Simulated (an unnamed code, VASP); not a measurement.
# Cross-check of GeS (puckered GeS, 1 layer) between VASP and the unnamed code, part 2 of 2

One calculation is typed for both programs; each brings its own data sets. How far apart do they land? The structure shown is the end of the unnamed-code relaxation below.

VASP 6.6.1 and the unnamed code.

So far: The structure; the unnamed code: relaxation, PBE.

## Step 3: VASP: single point, PBE

Level of this step: PBE; plane waves and PAW (Ge_d, S) (VASP).

The same cell, functional, mesh and smearing now go to VASP, with its own data sets.

Lines of VASP's logs that name or quote its potential files are left out.

Contents of INCAR:

```
SYSTEM = GeS
PREC = Accurate
ENCUT = 500
EDIFF = 1E-06
NELM = 120
ISMEAR = -1
SIGMA = 0.05
LREAL = .FALSE.
ALGO = Normal
GGA = PE
NBANDS = 26
LORBIT = 11
LWAVE = .FALSE.
LCHARG = .FALSE.
ISIF = 2
LDIPOL = .TRUE.
IDIPOL = 3
DIPOL = 0.5 0.5 0.5
LVHAR = .TRUE.
LASPH = .TRUE.
GGA_COMPAT = .FALSE.
EFERMI = MIDGAP
NELMDL = -8
```

Contents of POSCAR:

```
GeS
1.0
    4.5435844110      0.0000000000      0.0000000000
    0.0000000000      3.6341582472      0.0000000000
    0.0000000000      0.0000000000     19.4400000000
Ge S
2 2
Direct
    0.0696054959      1.0000000000      0.4338717279
    0.5696054959      0.5000000000      0.5661295984
    0.4303945042      0.5000000000      0.4457247870
    0.9303945042      1.0000000000      0.5542765392
```

Contents of KPOINTS:

```
Automatic mesh
0
Gamma
8 8 1
0 0 0
```

The projector-augmented-wave data sets are Ge_d and S (PBE family, release 64).

Run with:

```sh
mpirun -np 1 vasp_std
```

Numbers of over 12 decimals in the logs are rounded to 6 here.

The log of the run:

```text
[banner, memory and clock lines left out]
running    1 mpi-ranks, on    1 nodes
 distrk:  each k-point on    1 cores,    1 groups
 distr:  one band on    1 cores,    1 groups

 POSCAR found type information on POSCAR GeS
 POSCAR found :  2 types and       4 ions
 LDA part: xc-table for (Slater+PW92), standard interpolation
 POSCAR, INCAR and KPOINTS ok, starting setup
 FFT: planning ... GRIDC
 FFT: planning ... GRID_SOFT
 FFT: planning ... GRID
 WAVECAR not read
 entering main loop
       N       E                     dE             d eps       ncg     rms          rms(c)
DAV:   1     0.311222189148E+03    0.31122E+03   -0.18578E+04  1494   0.174E+03
DAV:   2     0.321647509884E+02   -0.27906E+03   -0.27268E+03  1528   0.357E+02
DAV:   3    -0.167745236849E+02   -0.48939E+02   -0.48316E+02  2018   0.151E+02
DAV:   4    -0.186342150243E+02   -0.18597E+01   -0.18548E+01  1530   0.363E+01
DAV:   5    -0.187116759906E+02   -0.77461E-01   -0.77406E-01  2032   0.705E+00
DAV:   6    -0.187129311929E+02   -0.12552E-02   -0.12546E-02  1968   0.780E-01
DAV:   7    -0.187129921009E+02   -0.60908E-04   -0.60907E-04  2064   0.138E-01
DAV:   8    -0.187129947091E+02   -0.26082E-05   -0.26081E-05  1966   0.279E-02    0.866E+00
DAV:   9    -0.182203775414E+02    0.49262E+00   -0.14352E+00  1772   0.643E+00    0.588E+00
DAV:  10    -0.182060366408E+02    0.14341E-01   -0.34241E-01  1724   0.278E+00    0.136E+00
DAV:  11    -0.181967477524E+02    0.92889E-02   -0.53001E-02  1714   0.154E+00    0.281E-01
DAV:  12    -0.181948695285E+02    0.18782E-02   -0.69160E-03  1632   0.632E-01    0.124E-01
DAV:  13    -0.181945426676E+02    0.32686E-03   -0.65429E-04  1750   0.141E-01    0.644E-02
DAV:  14    -0.181940492489E+02    0.49342E-03   -0.61477E-04  1712   0.950E-02    0.332E-02
[...]
DAV:  18    -0.181945996876E+02   -0.10190E-03   -0.11980E-05  1346   0.130E-02    0.387E-03
DAV:  19    -0.181946456711E+02   -0.45983E-04   -0.73618E-06  1296   0.756E-03    0.205E-03
DAV:  20    -0.181946870371E+02   -0.41366E-04   -0.29294E-06  1190   0.703E-03    0.209E-03
DAV:  21    -0.181947121392E+02   -0.25102E-04   -0.11164E-06  1226   0.351E-03    0.106E-03
DAV:  22    -0.181947279117E+02   -0.15773E-04   -0.79026E-07  1186   0.280E-03    0.703E-04
DAV:  23    -0.181947342236E+02   -0.63118E-05   -0.24299E-07  1164   0.173E-03    0.418E-04
DAV:  24    -0.181947359473E+02   -0.17237E-05   -0.58591E-08  1122   0.115E-03    0.119E-04
DAV:  25    -0.181947364666E+02   -0.51929E-06   -0.17179E-08  1030   0.678E-04
   1 F= -.18194736E+02 E0= -.18194736E+02  d E =-.235319E-08
```

Hardware: 1 MPI rank of Intel Xeon Platinum 8375C at 2.90GHz (Ice Lake), shared host.

Parts of OUTCAR (step 3):

```text
ion  position               nearest neighbor table
   1  0.070  0.000  0.434-   4 2.42   3 2.46   3 2.46
   2  0.570  0.500  0.566-   3 2.42   4 2.46   4 2.46
   3  0.430  0.500  0.446-   2 2.42   1 2.46   1 2.46
   4  0.930  0.000  0.554-   1 2.42   2 2.46   2 2.46

  LATTYP: Found a simple orthorhombic cell.
 ALAT       =     3.6341582472
 B/A-ratio  =     1.2502439635
 C/A-ratio  =     5.3492442204

 Subroutine GETGRP returns: Found  4 space group operations
 (whereof  2 operations were pure point group operations)

The static configuration has the point symmetry C_1h.
 The point group associated with its full space group is C_2v.

 Found     25 irreducible k-points:

   k-points           NKPTS =     25   k-points in BZ     NKDIM =     25   number of bands    NBANDS=     26

   dimension x,y,z NGX =    36 NGY =   28 NGZ =  144
   dimension x,y,z NGXF=    72 NGYF=   56 NGZF=  288

   ENCUT  =  500.0 eV  36.75 Ry    6.06 a.u.   8.28  6.63 35.44*2*pi/ulx,y,z

   NELECT =      40.0000    total number of electrons

 k-points in reciprocal lattice and weights: Automatic mesh
   0.00000000  0.00000000  0.00000000       0.016
   0.12500000  0.00000000  0.00000000       0.031
   0.25000000  0.00000000  0.00000000       0.031
   0.37500000  0.00000000  0.00000000       0.031
   0.50000000  0.00000000  0.00000000       0.016
   0.00000000  0.12500000  0.00000000       0.031
   0.12500000  0.12500000  0.00000000       0.062
   0.25000000  0.12500000  0.00000000       0.062
   0.37500000  0.12500000  0.00000000       0.062
[...]
0.37500000  0.50000000  0.00000000       0.031
   0.50000000  0.50000000  0.00000000       0.016

 dipolmoment           0.000000      0.000000      0.000000 electrons x Angstroem

 average (electrostatic) potential at core
       1 -81.3591       2 -81.3591       3 -93.7691       4 -93.7691

 E-fermi :  -1.7224

 k-point     1 :       0.0000    0.0000    0.0000
  band No.  band energies     occupation
    ...
     16      -5.9705      2.00000
     17      -5.3100      2.00000
     18      -4.0101      2.00000
     19      -4.0098      2.00000
     20      -2.6176      2.00000
     21      -0.7291      0.00000
     22       0.3627      0.00000
     23       0.9136      0.00000
     24       1.8399      0.00000
     25       1.9070      0.00000
    ...

 k-point     2 :       0.1250    0.0000    0.0000
  band No.  band energies     occupation
    ...
     16      -5.7139      2.00000
     17      -5.2473      2.00000
     18      -4.0281      2.00000
     19      -3.7126      2.00000
     20      -2.8414      2.00000
     21      -0.5431      0.00000
     22       0.4267      0.00000
     23       0.6112      0.00000
     24       1.6805      0.00000
     25       1.9996      0.00000
    ...

 k-point     3 :       0.2500    0.0000    0.0000
  band No.  band energies     occupation
    ...
     16      -5.1172      2.00000
     17      -5.0690      2.00000
     18      -4.1005      2.00000
     19      -3.3092      2.00000
     20      -3.0673      2.00000
     21      -0.1163      0.00000
     22      -0.0449      0.00000
     23       0.5204      0.00000
     24       1.3928      0.00000
     25       2.1827      0.00000
    ...

  Total       -0.0049517     -0.0489801     -0.0357449      0.0000000      0.0000000      0.0000000
  in kB       -0.0247153     -0.2444735     -0.1784130      0.0000000      0.0000000      0.0000000
  external PRESSURE =      -0.1492006 kB  Pullay stress =       0.0000000 kB

  energy-cutoff  :      500.00
  volume of cell :      321.00
      direct lattice vectors                 reciprocal lattice vectors
     4.543584411  0.000000000  0.000000000     0.220090552  0.000000000  0.000000000
     0.000000000  3.634158247  0.000000000     0.000000000  0.275166884  0.000000000
     0.000000000  0.000000000 19.440000000     0.000000000  0.000000000  0.051440329

 POSITION                                       TOTAL-FORCE (eV/Angst)
 -----------------------------------------------------------------------------------
      0.31626      0.00000      8.43447        -0.013008      0.000000     -0.004024
      2.58805      1.81708     11.00556        -0.013008      0.000000      0.004024
      1.95553      1.81708      8.66489         0.013008      0.000000     -0.000225
      4.22733      0.00000     10.77514         0.013008      0.000000      0.000225
 -----------------------------------------------------------------------------------
    total drift:                                0.000224     -0.000000      0.000003

  FREE ENERGIE OF THE ION-ELECTRON SYSTEM (eV)
  ---------------------------------------------------
  free  energy   TOTEN  =       -18.1947364666 eV

  energy  without entropy=      -18.1947364642  energy(sigma->0) =      -18.19473647

 vacuum level on the upper side and lower side of the slab         2.505         2.505

 total charge
# of ion       s       p       d       tot
------------------------------------------
    1        1.312   0.807  10.031  12.150
    2        1.312   0.807  10.031  12.150
    3        1.351   2.342   0.000   3.694
    4        1.351   2.342   0.000   3.694
--------------------------------------------------
tot          5.326   6.299  20.061  31.686

[... 3 further parts left out ...]
```

## Step 4: Differences

Known differences besides the potentials themselves: the cutoff is 420 eV in the unnamed code and 500 eV in VASP; the unnamed code's pressure holds a Pulay correction, VASP's none. Total energies have different zeros and are not compared.

The two programs side by side:

```
              quantity  unnamed  VASP  difference
        pressure (GPa)    0.01  -0.01       +0.02
gap on the k mesh (eV)   1.785  1.790      -0.005
```

The largest component of a force difference here is 6 meV/Å. A gap on the mesh is an upper bound, since the band edges may lie between its points. Where the cell holds vacuum, a pressure given here is an average over it and none of the material.

## Step 5: Summary of results

```json
{
 "difference in gap on the k mesh (single point, PBE)": "-0.0052 eV"
}
```

**Reading.** The difference in gap on the k mesh is -0.0052 eV (single point, PBE), within the 0.08 eV picked in this series as the mark of a large difference. Such differences can come from data sets, numerical settings and the points named under the comparisons, not from the functional's error against experiment.

[Lines on the potential files, build, host, timing and source positions are cut from VASP's logs without a mark.]

[Logs are printed without paths, hosts, clocks, repeated set-up lines and the standing remarks that a program may print on its own settings, such as how far it seeks lower states.]

[Hosts, paths, dates, database ids (printed as entryN), source tags and the programs' standing remarks are cut or masked in the printed files.]

[VASP runs that did not converge can be left out without a line of their own.]
